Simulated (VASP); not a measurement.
All values below come from PBE GGA, VASP's PBE PAW potentials (set 64) (plane waves; VASP).

A VASP calculation is set up with these files.

File KPOINTS:
```
Automatic mesh
0
Gamma
1 1 1
0 0 0
```

**POSCAR**
```
Zn33S32
1
   10.8925962364     0.0000000000     0.0000000000
    0.0000000000    10.8925962364    -0.0000000000
   -0.0000000000    -0.0000000000    10.8925962364
Zn S
33 32
Direct
  0.5000000000   0.0000000000   0.0000000000
  0.7500000000   0.2500000000   0.0000000000
  0.7500000000   0.0000000000   0.2500000000
  0.0000000000   0.0000000000   0.0000000000
  0.2500000000   0.2500000000   0.0000000000
  0.5000000000   0.5000000000   0.0000000000
  0.7500000000   0.7500000000   0.0000000000
  0.2500000000   0.0000000000   0.2500000000
  0.4977550000   0.2460200000   0.2539480000
  0.7500000000   0.5000000000   0.2500000000
  0.5000000000   0.0000000000   0.5000000000
  0.7500000000   0.2500000000   0.5000000000
  0.7500000000   0.0000000000   0.7500000000
  0.0000000000   0.5000000000   0.0000000000
  0.2500000000   0.7500000000   0.0000000000
  0.0000000000   0.2500000000   0.2500000000
  0.2471280000   0.5020730000   0.2510860000
  0.5000000000   0.7500000000   0.2500000000
  0.0000000000   0.0000000000   0.5000000000
  0.2536700000   0.2492620000   0.5004810000
  0.4995090000   0.4974530000   0.5035640000
  0.7500000000   0.7500000000   0.5000000000
  0.2500000000   0.0000000000   0.7500000000
  0.5000000000   0.2500000000   0.7500000000
  0.7500000000   0.5000000000   0.7500000000
  0.0000000000   0.7500000000   0.2500000000
  0.0000000000   0.5000000000   0.5000000000
  0.2500000000   0.7500000000   0.5000000000
  0.0000000000   0.2500000000   0.7500000000
  0.2500000000   0.5000000000   0.7500000000
  0.5000000000   0.7500000000   0.7500000000
  0.0000000000   0.7500000000   0.7500000000
  0.3761320000   0.3775620000   0.3754040000
  0.6250000000   0.1250000000   0.1250000000
  0.8750000000   0.3750000000   0.1250000000
  0.8750000000   0.1250000000   0.3750000000
  0.1250000000   0.1250000000   0.1250000000
  0.3739620000   0.3734790000   0.1251220000
  0.6250000000   0.6250000000   0.1250000000
  0.8750000000   0.8750000000   0.1250000000
  0.3710800000   0.1206750000   0.3717880000
  0.6254310000   0.3793190000   0.3786720000
  0.8750000000   0.6250000000   0.3750000000
  0.6250000000   0.1250000000   0.6250000000
  0.8750000000   0.3750000000   0.6250000000
  0.8750000000   0.1250000000   0.8750000000
  0.1250000000   0.6250000000   0.1250000000
  0.3750000000   0.8750000000   0.1250000000
  0.1260870000   0.3728320000   0.3766150000
  0.3759780000   0.6267640000   0.3753730000
  0.6250000000   0.8750000000   0.3750000000
  0.1250000000   0.1250000000   0.6250000000
  0.3761220000   0.3793290000   0.6265310000
  0.6250000000   0.6250000000   0.6250000000
  0.8750000000   0.8750000000   0.6250000000
  0.3750000000   0.1250000000   0.8750000000
  0.6250000000   0.3750000000   0.8750000000
  0.8750000000   0.6250000000   0.8750000000
  0.1250000000   0.8750000000   0.3750000000
  0.1250000000   0.6250000000   0.6250000000
  0.3750000000   0.8750000000   0.6250000000
  0.1250000000   0.3750000000   0.8750000000
  0.3750000000   0.6250000000   0.8750000000
  0.6250000000   0.8750000000   0.8750000000
  0.1250000000   0.8750000000   0.8750000000
```

### INCAR
```
# general
SYSTEM =Zn33S32
PREC   =Normal
ENCUT  =400   # plane-wave cut-off (eV)
LREAL  =Auto   # projection in real space or not
LASPH  =T   # aspherical one-centre terms
ISYM   =0
NELECT =590.0

# electronic loop
EDIFF  =1E-5
NELM   =100
NELMIN =4
ALGO   =Fast   # Davidson, then RMM-DIIS
LMAXMIX=4

# smearing
ISMEAR =0
SIGMA  =0.05   # width (eV)

# functional
GGA    =PE

# ions
IBRION =2   # conjugate gradients
NSW    =60   # most ionic steps
ISIF   =2   # forces and stress, cell fixed
EDIFFG =-0.03   # ionic stop

# output
LWAVE  =F
LCHARG =F
```

POTCAR, in this order: Zn S (PBE.64 set). Program: vasp_gam.

The cell is charged, with a uniform compensating background. The supercell is sampled at Γ alone, which is coarse: total energies, pressure and levels can be off, energies of defects by several tenths of an eV.

Problem. Estimate the energy per atom (σ→0).

Solution. 
The energy per atom (σ→0) is -3.190 eV/atom.

File OSZICAR:
```
...
       N       E                     dE             d eps       ncg     rms          rms(c)
DAV:   1    -0.207326932286E+03   -0.52320E-04   -0.98210E-01   736   0.175E+00    0.291E-01
RMM:   2    -0.207328003600E+03   -0.10713E-02   -0.12272E-02   708   0.218E-01    0.778E-02
RMM:   3    -0.207328216600E+03   -0.21300E-03   -0.22582E-03   716   0.909E-02    0.780E-02
RMM:   4    -0.207328231804E+03   -0.15204E-04   -0.41227E-04   735   0.471E-02    0.609E-02
RMM:   5    -0.207328221125E+03    0.10679E-04   -0.12217E-04   690   0.249E-02    0.153E-02
RMM:   6    -0.207328225645E+03   -0.45200E-05   -0.31226E-05   489   0.110E-02
  12 F= -.20732823E+03 E0= -.20732823E+03  d E =-.134005E-02
```

The cell is a supercell with a defect, built from ZnS (zinc blende): Zn_i, charge -2. The run is not spin-polarised, so no state with unpaired spins was tried.
